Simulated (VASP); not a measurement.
Calculation: PBEsol GGA, VASP's PBE PAW potentials (set 64) (plane waves; VASP 6.6.1).

The input files of a VASP run:

### KPOINTS
```
Automatic mesh
0
Gamma
6 6 6
0 0 0
```

**POSCAR**
```
BaSnO3
1
    4.1357999885     0.0000000000     0.0000000000
    0.0000000000     4.1357999885     0.0000000000
    0.0000000000     0.0000000000     4.1357999885
Ba Sn O
1 1 3
Direct
  0.0000000000   0.0000000000   0.0000000000
  0.5000000000   0.5000000000   0.5000000000
  0.5000000000   0.0000000000   0.5000000000
  0.0000000000   0.5000000000   0.5000000000
  0.5000000000   0.5000000000   0.0000000000
```

### INCAR
```
# general
SYSTEM =BaSnO3
PREC   =Accurate
ENCUT  =520
LREAL  =.FALSE.   # projection in real space or not
LASPH  =.TRUE.

# electronic loop
EDIFF  =1E-7   # SCF stop (eV)
NELM   =100   # most electronic steps
ALGO   =Normal   # blocked Davidson
LMAXMIX=4

# smearing
ISMEAR =-5   # tetrahedra, Bloechl

# functional
GGA    =PS   # PBEsol

# ions
ISIF   =2   # forces and stress, cell fixed

# output
LWAVE  =.FALSE.
LCHARG =.TRUE.
LORBIT =11
NEDOS  =601

# other
LEFG   =.TRUE.
```

POTCAR, in this order: Ba_sv Sn_d O (PBE.64 set). Program: vasp_std.

Unless said otherwise, spin-orbit coupling is left out, though it shifts the bands of the heavy elements here.

Question: Estimate the energy per atom (σ→0), band gap (on the k-mesh).

Answer: 
```yaml
energy per atom (σ→0): -6.670 eV/atom
band gap (on the k-mesh): 0.69 eV
```

File OSZICAR:
```
...
DAV:   8    -0.333589398873E+02    0.53650E-01   -0.24035E-01  1534   0.383E+00    0.656E-01
DAV:   9    -0.333498033008E+02    0.91366E-02   -0.57612E-02  1541   0.222E+00    0.142E-01
DAV:  10    -0.333501941116E+02   -0.39081E-03   -0.42231E-03  1446   0.746E-01    0.567E-02
DAV:  11    -0.333501948872E+02   -0.77556E-06   -0.87760E-04  1581   0.282E-01    0.300E-02
DAV:  12    -0.333501794774E+02    0.15410E-04   -0.79211E-05  1294   0.679E-02    0.128E-02
DAV:  13    -0.333501775923E+02    0.18851E-05   -0.15165E-05  1423   0.236E-02    0.113E-03
DAV:  14    -0.333501775010E+02    0.91248E-07   -0.35715E-07  1143   0.602E-03
   1 F= -.33350178E+02 E0= -.33350178E+02  d E =0.000000E+00
```

The compound is BaSnO3 in the cubic perovskite structure. It was relaxed first.
